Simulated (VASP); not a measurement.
These are PBEsol GGA, VASP's PBE PAW potentials (set 64) (plane waves; VASP) values and carry that method's errors.

Input for VASP

INCAR:
```
ALGO  =  Normal
EDIFF  =  1E-6
ENCUT  =  300
GGA  =  PS
ISIF  =  2
ISMEAR  =  -1
ISPIN  =  2
LASPH  =  .True.
LCHARG  =  .False.
LMAXMIX  =  4
LORBIT  =  11
LREAL  =  .False.
LWAVE  =  .False.
NELM  =  100
PREC  =  Accurate
SIGMA  =  0.1
SYSTEM  =  MnNi3
```

File KPOINTS:
```
Automatic mesh
0
Gamma
6 6 6
0 0 0
```

### POSCAR
```
MnNi3
1.0
  3.5434700000   0.0000000000   0.0000000000
  0.0000000000   3.5434700000   0.0000000000
  0.0000000000   0.0000000000   3.5434700000
Mn Ni
1 3
Cartesian
  0.0360796115  -0.0219199054  -0.0254279407
 -0.0480529967   1.7473984480   1.7666713814
  1.7349112598  -0.0078275252   1.8076445250
  1.8205321254   1.8258189826  -0.0054179656
```

POTCAR, in this order: Mn_pv Ni (PBE.64 set). Program: vasp_std. The INCAR's line for the spin-polarised start is left out here.

The resulting files:

File OSZICAR:
```
       N       E                     dE             d eps       ncg     rms          rms(c)
DAV:   1     0.245623736010E+03    0.24562E+03   -0.14962E+04 14710   0.136E+03
DAV:   2    -0.193852992436E+02   -0.26501E+03   -0.25210E+03 13476   0.335E+02
DAV:   3    -0.321344580915E+02   -0.12749E+02   -0.12350E+02 14370   0.949E+01
DAV:   4    -0.323062603229E+02   -0.17180E+00   -0.17168E+00 15302   0.108E+01
DAV:   5    -0.323127745677E+02   -0.65142E-02   -0.65139E-02 16242   0.192E+00    0.250E+01
DAV:   6    -0.332264132895E+02   -0.91364E+00   -0.41153E+01 14784   0.981E+01    0.278E+01
DAV:   7    -0.324082729560E+02    0.81814E+00   -0.57642E+01 15364   0.700E+01    0.314E+01
DAV:   8    -0.282024307751E+02    0.42058E+01   -0.11354E+01 16064   0.510E+01    0.757E+00
DAV:   9    -0.283472865733E+02   -0.14486E+00   -0.61145E-01 14252   0.925E+00    0.350E+00
DAV:  10    -0.284432507766E+02   -0.95964E-01   -0.13319E-01 18476   0.662E+00    0.259E+00
DAV:  11    -0.284537515206E+02   -0.10501E-01   -0.10498E-01 16280   0.795E+00    0.185E+00
DAV:  12    -0.284574765950E+02   -0.37251E-02   -0.46501E-02 18216   0.424E+00    0.101E+00
DAV:  13    -0.284591998720E+02   -0.17233E-02   -0.19129E-02 16124   0.242E+00    0.783E-01
DAV:  14    -0.284581458975E+02    0.10540E-02   -0.93473E-03 15096   0.248E+00    0.578E-01
DAV:  15    -0.284582641181E+02   -0.11822E-03   -0.34026E-03 16594   0.100E+00    0.128E-01
DAV:  16    -0.284582973649E+02   -0.33247E-04   -0.52486E-04 16518   0.215E-01    0.467E-02
DAV:  17    -0.284583018524E+02   -0.44875E-05   -0.28737E-05 14344   0.533E-02    0.318E-02
DAV:  18    -0.284583021680E+02   -0.31562E-06   -0.64934E-06 13588   0.336E-02
   1 F= -.28458302E+02 E0= -.28381182E+02  d E =-.154241E+00  mag=     4.4229
```

**OUTCAR**
```
------------------------ aborting loop because EDIFF is reached ----------------------------------------
  FORCE on cell =-STRESS in cart. coord.  units (eV):
  Direction    XX          YY          ZZ          XY          YZ          ZX
  --------------------------------------------------------------------------------------
  Total       -1.6101088     -1.7692130     -1.5883240      0.0000577     -0.0879437     -0.0915453
  in kB      -57.9801752    -63.7095317    -57.1957032      0.0020789     -3.1668630     -3.2965552
  external PRESSURE =     -59.6284700 kB  Pullay stress =       0.0000000 kB
  volume of cell :       44.49
      direct lattice vectors                 reciprocal lattice vectors
     3.543470000  0.000000000  0.000000000     0.282209247  0.000000000  0.000000000
     0.000000000  3.543470000  0.000000000     0.000000000  0.282209247  0.000000000
     0.000000000  0.000000000  3.543470000     0.000000000  0.000000000  0.282209247
 POSITION                                       TOTAL-FORCE (eV/Angst)
 -----------------------------------------------------------------------------------
      0.03608      3.52155      3.51804        -0.279144      0.293400      0.334478
      3.49542      1.74740      1.76667         0.481461      0.135115     -0.049932
      1.73491      3.53564      1.80764         0.312306      0.185802     -0.453854
      1.82053      1.82582      3.53805        -0.514623     -0.614317      0.169307
 -----------------------------------------------------------------------------------
    total drift:                                0.001799     -0.004756     -0.003529
  FREE ENERGIE OF THE ION-ELECTRON SYSTEM (eV)
  ---------------------------------------------------
  free  energy   TOTEN  =       -28.4583021680 eV

  energy  without entropy=      -28.3040613342  energy(sigma->0) =      -28.38118175

 total charge

# of ion       s       p       d       tot
------------------------------------------
    1        0.371   6.312   5.018  11.702
    2        0.516   0.523   8.319   9.358
    3        0.517   0.524   8.320   9.361
    4        0.518   0.525   8.321   9.363
--------------------------------------------------
tot          1.921   7.884  29.979  39.784

 magnetization (x)

# of ion       s       p       d       tot
------------------------------------------
    1        0.013   0.020   3.081   3.114
    2       -0.019  -0.027   0.467   0.422
    3       -0.019  -0.026   0.467   0.422
    4       -0.019  -0.026   0.468   0.422
--------------------------------------------------
tot         -0.043  -0.060   4.484   4.381
```
(Selected blocks of OUTCAR.)

At this cut-off the stress carries a Pulay error, which pulls relaxed volumes low. The run has a spin-polarised start. Other spin orders were not tried in this run.

The structure comes from a computed database's MnNi3 entry (Pm-3m); how it stands against other phases isn't given here. The cell was not relaxed at this level, atoms are displaced from their ideal sites.
